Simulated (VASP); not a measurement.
Output of a VASP run:

OSZICAR:
```
...
DAV:   3    -0.408496695436E+02   -0.20649E-05   -0.57414E-08  1417   0.398E-03    0.755E-04
DAV:   4    -0.408496691758E+02    0.36784E-06   -0.74480E-09  1410   0.853E-04
  11 F= -.40849669E+02 E0= -.40849536E+02  d E =-.126265E-05  mag=     4.0497
       N       E                     dE             d eps       ncg     rms          rms(c)
DAV:   1    -0.408496711243E+02   -0.15807E-05   -0.64026E-06  2841   0.388E-02    0.711E-03
DAV:   2    -0.408496678754E+02    0.32489E-05   -0.27467E-06  2795   0.271E-02    0.755E-03
DAV:   3    -0.408496718763E+02   -0.40009E-05   -0.25078E-07  1446   0.825E-03    0.138E-03
DAV:   4    -0.408496711928E+02    0.68349E-06   -0.28987E-08  1410   0.161E-03
  12 F= -.40849671E+02 E0= -.40849538E+02  d E =-.327965E-05  mag=     4.0496
       N       E                     dE             d eps       ncg     rms          rms(c)
DAV:   1    -0.408496760327E+02   -0.41564E-05   -0.25786E-05  2834   0.778E-02    0.142E-02
DAV:   2    -0.408496687555E+02    0.72772E-05   -0.10967E-05  2827   0.542E-02    0.151E-02
DAV:   3    -0.408496765904E+02   -0.78349E-05   -0.10037E-06  2033   0.165E-02    0.274E-03
DAV:   4    -0.408496752206E+02    0.13698E-05   -0.11003E-07  1410   0.314E-03    0.128E-03
DAV:   5    -0.408496754887E+02   -0.26805E-06   -0.74944E-08  1410   0.221E-03
  13 F= -.40849675E+02 E0= -.40849541E+02  d E =-.757552E-05  mag=     4.0496
       N       E                     dE             d eps       ncg     rms          rms(c)
DAV:   1    -0.408496884279E+02   -0.13207E-04   -0.10652E-04  2834   0.157E-01    0.286E-02
DAV:   2    -0.408496706094E+02    0.17819E-04   -0.43760E-05  2827   0.108E-01    0.302E-02
DAV:   3    -0.408496856273E+02   -0.15018E-04   -0.40832E-06  2827   0.329E-02    0.538E-03
DAV:   4    -0.408496829592E+02    0.26681E-05   -0.33363E-07  1410   0.599E-03    0.250E-03
DAV:   5    -0.408496833514E+02   -0.39221E-06   -0.29889E-07  1417   0.425E-03
  14 F= -.40849683E+02 E0= -.40849548E+02  d E =-.154383E-04  mag=     4.0494
       N       E                     dE             d eps       ncg     rms          rms(c)
DAV:   1    -0.408497243407E+02   -0.41382E-04   -0.42566E-04  2834   0.315E-01    0.572E-02
DAV:   2    -0.408496756583E+02    0.48682E-04   -0.17500E-04  2827   0.216E-01    0.605E-02
DAV:   3    -0.408497028335E+02   -0.27175E-04   -0.16344E-05  2834   0.658E-02    0.108E-02
DAV:   4    -0.408496971986E+02    0.56350E-05   -0.14142E-06  2476   0.120E-02    0.511E-03
DAV:   5    -0.408496979251E+02   -0.72657E-06   -0.97386E-07  1501   0.762E-03
  15 F= -.40849698E+02 E0= -.40849560E+02  d E =-.300120E-04  mag=     4.0492
       N       E                     dE             d eps       ncg     rms          rms(c)
DAV:   1    -0.408498392553E+02   -0.14206E-03   -0.16993E-03  2834   0.629E-01    0.114E-01
DAV:   2    -0.408496897770E+02    0.14948E-03   -0.69826E-04  2827   0.432E-01    0.121E-01
DAV:   3    -0.408497328403E+02   -0.43063E-04   -0.65268E-05  2834   0.132E-01    0.215E-02
DAV:   4    -0.408497204365E+02    0.12404E-04   -0.57710E-06  3093   0.238E-02    0.102E-02
DAV:   5    -0.408497214935E+02   -0.10570E-05   -0.36178E-06  2872   0.145E-02    0.327E-03
DAV:   6    -0.408497203874E+02    0.11062E-05   -0.98688E-08  1410   0.361E-03    0.229E-03
DAV:   7    -0.408497171966E+02    0.31908E-05   -0.73872E-08  1410   0.322E-03    0.845E-04
DAV:   8    -0.408497166015E+02    0.59512E-06   -0.99779E-09  1410   0.130E-03
  16 F= -.40849717E+02 E0= -.40849573E+02  d E =-.486883E-04  mag=     4.0487
```

### OUTCAR
```
------------------------ aborting loop because EDIFF is reached ----------------------------------------
  FORCE on cell =-STRESS in cart. coord.  units (eV):
  Direction    XX          YY          ZZ          XY          YZ          ZX
  --------------------------------------------------------------------------------------
  Total       -0.0126859     -0.0126859     -0.0126859      0.0000000      0.0000000      0.0000000
  in kB       -0.4536512     -0.4536512     -0.4536512      0.0000000      0.0000000      0.0000000
  external PRESSURE =      -0.4536512 kB  Pullay stress =       0.0000000 kB
  volume of cell :       44.80
      direct lattice vectors                 reciprocal lattice vectors
     0.000000000  2.818986542  2.818986542    -0.177368708  0.177368708  0.177368708
     2.818986542  0.000000000  2.818986542     0.177368708 -0.177368708  0.177368708
     2.818986542  2.818986542  0.000000000     0.177368708  0.177368708 -0.177368708
 POSITION                                       TOTAL-FORCE (eV/Angst)
 -----------------------------------------------------------------------------------
      0.00000      0.00000      0.00000         0.000000      0.000000     -0.000000
      2.81899      2.81899      2.81899         0.000000      0.000000      0.000000
 -----------------------------------------------------------------------------------
    total drift:                               -0.000000     -0.000000      0.000000
  FREE ENERGIE OF THE ION-ELECTRON SYSTEM (eV)
  ---------------------------------------------------
  free  energy   TOTEN  =       -40.8497166015 eV

  energy  without entropy=      -40.8492850781  energy(sigma->0) =      -40.84957276

 total charge

# of ion       s       p       d       tot
------------------------------------------
    1        0.297   6.188   4.922  11.407
    2        1.126   1.340   0.030   2.497
--------------------------------------------------
tot          1.423   7.529   4.952  13.904

 magnetization (x)

# of ion       s       p       d       tot
------------------------------------------
    1        0.085   0.041   3.976   4.102
    2        0.011  -0.208   0.011  -0.186
--------------------------------------------------
tot          0.096  -0.167   3.987   3.916

 reached required accuracy - stopping structural energy minimisation
```
(Selected blocks of OUTCAR.)

File POSCAR:
```
MnSb
1
    0.0000000000     3.0024000000     3.0024000000
    3.0024000000     0.0000000000     3.0024000000
    3.0024000000     3.0024000000     0.0000000000
Mn Sb
1 1
Direct
  0.0000000000   0.0000000000   0.0000000000
  0.5000000000   0.5000000000   0.5000000000
```

Problem. Reconstruct the remaining input files.

Solution. This is not unique; one that fits is the input of the run itself, r2SCAN meta-GGA, plane waves, VASP's PBE PAW potentials (set 64).

File KPOINTS:
```
Automatic mesh
0
Gamma
10 10 10
0 0 0
```

### INCAR
```
# general
SYSTEM  = MnSb
PREC    = Accurate
ENCUT   = 400
LREAL   = .FALSE.   # projection in real space or not
LASPH   = .TRUE.   # aspherical one-centre terms

# electronic loop
EDIFF   = 1E-6   # SCF stop (eV)
NELM    = 100
ALGO    = Normal
LMAXMIX = 4   # l cut-off of mixed one-centre charges
LMIXTAU = .TRUE.

# smearing
ISMEAR  = 1   # Methfessel-Paxton
SIGMA   = 0.1   # width (eV)

# functional
METAGGA = R2SCAN

# spin
ISPIN   = 2
MAGMOM  = 4.0 0.0

# ions
IBRION  = 2
NSW     = 60   # most ionic steps
ISIF    = 3
EDIFFG  = -0.01   # ionic stop

# output
LWAVE   = .FALSE.
LCHARG  = .FALSE.
LORBIT  = 10
```

POTCAR, in this order: Mn_pv Sb (PBE.64 set). Program: vasp_std.

Energy and stress use the plane-wave basis of the starting cell. The moments were started parallel, and other spin orders were not tried in this run.

The structure was generated: MnSb was put into the rock salt type (Fm-3m), which need not be its known phase. This run relaxes it. Symmetry was kept, so distortions that lower it aren't found.
